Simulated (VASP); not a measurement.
Input:

```
AlNi3
1.0
    3.57000     0.00000     0.00000
    0.00000     3.57000     0.00000
    0.00000     0.00000     3.57000
Al Ni
1 3
Direct
  0.00000   0.00000   0.00000
  0.00000   0.50000   0.50000
  0.50000   0.00000   0.50000
  0.50000   0.50000   0.00000
```
Starting moments (μB, in the order of the record's atoms Al Ni Ni Ni): 0.0 0.2 0.2 0.2. The run lost these moments and converged to a non-magnetic state.

Level of theory: PW91 GGA, VASP's PBE PAW potentials (set 64) (plane waves; VASP). Numerical set-up: 520 eV cut-off, 10×10×10 Γ-centred mesh, tetrahedra with Blöchl corrections, potentials Al Ni.

### Question
Tabulate the total density of states (states/eV per cell) against energy (eV; zero at the valence-band maximum or, without a gap, the Fermi level).

### Answer

```
E (eV) | DOS (states/eV)
    -9.90 |  0.00
    -9.68 |  0.07
    -9.57 |  0.13
    -9.36 |  0.19
    -9.25 |  0.23
    -9.03 | # 0.26
    -8.92 | # 0.29
    -8.70 | # 0.33
    -8.59 | # 0.35
    -8.38 | # 0.39
    -8.27 | # 0.40
    -8.05 | # 0.45
    -7.83 | # 0.51
    -7.72 | # 0.54
    -7.50 | # 0.62
    -7.39 | # 0.67
    -7.18 | # 0.69
    -7.07 | # 0.68
    -6.85 | # 0.64
    -6.74 | # 0.63
    -6.52 | # 0.60
    -6.41 | # 0.61
    -6.19 | # 0.71
    -5.98 | ## 0.82
    -5.87 | ## 0.89
    -5.65 | ## 1.01
    -5.54 | ## 1.04
    -5.32 | # 0.65
    -5.21 | # 0.73
    -5.00 | ## 1.03
    -4.89 | ## 1.26
    -4.67 | ### 1.54
    -4.56 | ### 1.66
    -4.34 | #### 1.97
    -4.12 | #### 2.11
    -4.01 | ##### 2.75
    -3.79 | #### 1.85
    -3.69 | ##### 2.60
    -3.47 | #### 2.18
    -3.36 | ##### 2.54
    -3.14 | ####### 3.71
    -3.03 | ####################### 11.6
    -2.81 | ############### 7.50
    -2.71 | ########### 5.42
    -2.49 | ################# 8.41
    -2.38 | ################# 8.90
    -2.16 | ############ 6.09
    -1.94 | ################### 9.86
    -1.83 | ########################## 13.3
    -1.61 | ######### 4.66
    -1.50 | ########## 5.06
    -1.29 | ############ 6.12
    -1.18 | ################# 8.90
    -0.96 | ############################## 15.2
    -0.85 | ############################## 15.3
    -0.63 | ################### 9.52
    -0.52 | ############## 7.17
    -0.30 | ############# 6.47
    -0.09 | ############### 7.47
     0.02 | ########## 5.20
     0.24 | ### 1.39
     0.35 | ## 0.95
     0.57 | # 0.69
     0.68 | # 0.64
     0.89 | # 0.75
     1.00 | ## 1.12
     1.22 | #### 2.26
     1.33 | #### 2.05
     1.55 | #### 1.84
     1.77 | ### 1.49
     1.88 | ### 1.35
     2.09 | ### 1.32
     2.20 | ## 1.25
     2.42 | ## 1.09
     2.53 | ## 1.03
     2.75 | ## 0.92
     2.86 | ## 0.89
     3.08 | ## 0.83
     3.18 | ## 0.79
     3.40 | # 0.73
```
Within 2 eV below the Fermi level the largest weight inside VASP's projection spheres is Ni d.

The compound is Ni3Al in the L1_2 structure. The cell was not relaxed at this level. Real Ni3Al is a weak ferromagnet at low temperature, so this non-magnetic density of states lacks its exchange splitting.
